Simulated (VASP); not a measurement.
A convergence study with VASP on HfO₂ (space group no. 225 when undisturbed): a few settings are varied, all else stays as given below, so the limit is that of these other settings. One atom is moved off its site, so that forces are finite.

```
HfO2
1.0
    0.00000     2.53238     2.53238
    2.53238     0.00000     2.53238
    2.53238     2.53238     0.00000
Hf O
1 2
Direct
  0.00987   0.00987   0.99013
  0.25000   0.25000   0.25000
  0.75000   0.75000   0.75000
```

Level of theory: PBE GGA, VASP's PBE PAW potentials (set 64) (plane waves; VASP). The last row used: 400 eV cut-off, 8×8×8 Γ-centred mesh, Fermi-Dirac smearing of 0.020 eV, potentials Hf_pv O.

```tsv
setting	pressure (GPa)	irreducible k-points
NBANDS = 11	…	59
NBANDS = 12	-4.70	59
NBANDS = 13	-4.70	59
NBANDS = 14	-4.70	59
NBANDS = 15	-4.70	59
NBANDS = 17	-4.71	59
NBANDS = 21	-4.70	59
NBANDS = 27	-4.71	59
NBANDS = 43	-4.71	59
```

Q: Fill in the missing entries.

A: 
- NBANDS = 11, pressure (GPa): -4.69

VASP warned of too few bands at NBANDS = 11.

Left out are rungs that failed or repeat a setting and relaxations that didn't move; long series are thinned to 24 rows.

The structure is a typed HfO2 crystal (space group no. 225). The cell was not relaxed at this level, it is distorted from the ideal structure. The warning at NBANDS = 11 arises because the highest band is occupied. In this insulator 11 bands just hold all valence electrons, so the pressure hardly changes when empty bands are added.
